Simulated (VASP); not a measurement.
All values below come from PBEsol GGA, VASP's PBE PAW potentials (set 64) (plane waves; VASP).

VASP ran on this input.

POSCAR:
```
PdIn
1
    3.1824520098     0.0000000000     0.0000000000
    0.0000000000     3.1824520098     0.0000000000
   -0.0000000000    -0.0000000000     3.1824520098
In Pd
1 1
Direct
  0.5000000000   0.5000000000   0.5000000000
  0.0000000000   0.0000000000   0.0000000000
```

**INCAR**
```
! general
SYSTEM  = PdIn
PREC    = Accurate
ENCUT   = 500
LREAL   = .FALSE.
LASPH   = .TRUE.

! electronic loop
EDIFF   = 1E-6
NELM    = 100
ALGO    = Normal
LMAXMIX = 4

! smearing
ISMEAR  = 1
SIGMA   = 0.1

! functional
GGA     = PS

! ions
IBRION  = 2
NSW     = 40
ISIF    = 3
EDIFFG  = -0.02
PSTRESS = 100

! output
LWAVE   = .FALSE.
LCHARG  = .FALSE.
```

File KPOINTS:
```
Automatic mesh
0
Gamma
11 11 11
0 0 0
```

POTCAR, in this order: In_d Pd (PBE.64 set). Program: vasp_std.

Unless said otherwise, spin-orbit coupling is left out, though it shifts the bands of the heavy elements here.

Question: Estimate the energy per atom (σ→0, without the pressure–volume term) and the band gap (on the k-mesh).

Answer: 
```yaml
energy per atom (σ→0): -4.972 eV/atom
band gap (on the k-mesh): none (metal, semimetal or under 0.01 eV)
```

File OSZICAR:
```
...
DAV:   5    -0.102735387870E+02   -0.47769E-02   -0.47768E-02  2489   0.198E+00    0.844E+00
DAV:   6    -0.100073778458E+02    0.26616E+00   -0.80458E-01  1883   0.126E+01    0.376E+00
DAV:   7    -0.995737895455E+01    0.49999E-01   -0.10029E-01  2301   0.682E+00    0.187E+00
DAV:   8    -0.994573361000E+01    0.11645E-01   -0.24781E-02  2191   0.177E+00    0.485E-01
DAV:   9    -0.994446739477E+01    0.12662E-02   -0.23785E-03  2163   0.930E-01    0.713E-02
DAV:  10    -0.994445373326E+01    0.13662E-04   -0.62968E-05  2435   0.142E-01    0.247E-02
DAV:  11    -0.994445351461E+01    0.21865E-06   -0.42034E-06  1869   0.227E-02
   1 F= -.79326989E+01 E0= -.79323340E+01  d E =-.793270E+01
```

The compound is PdIn in the CsCl type structure. It was relaxed first under an external pressure of 10 GPa. F and E0 in the last line of OSZICAR include the pressure–volume term, so they lie above the energy of the last electronic step. The electron count is odd and the run is not spin-polarised, which forces a metal.
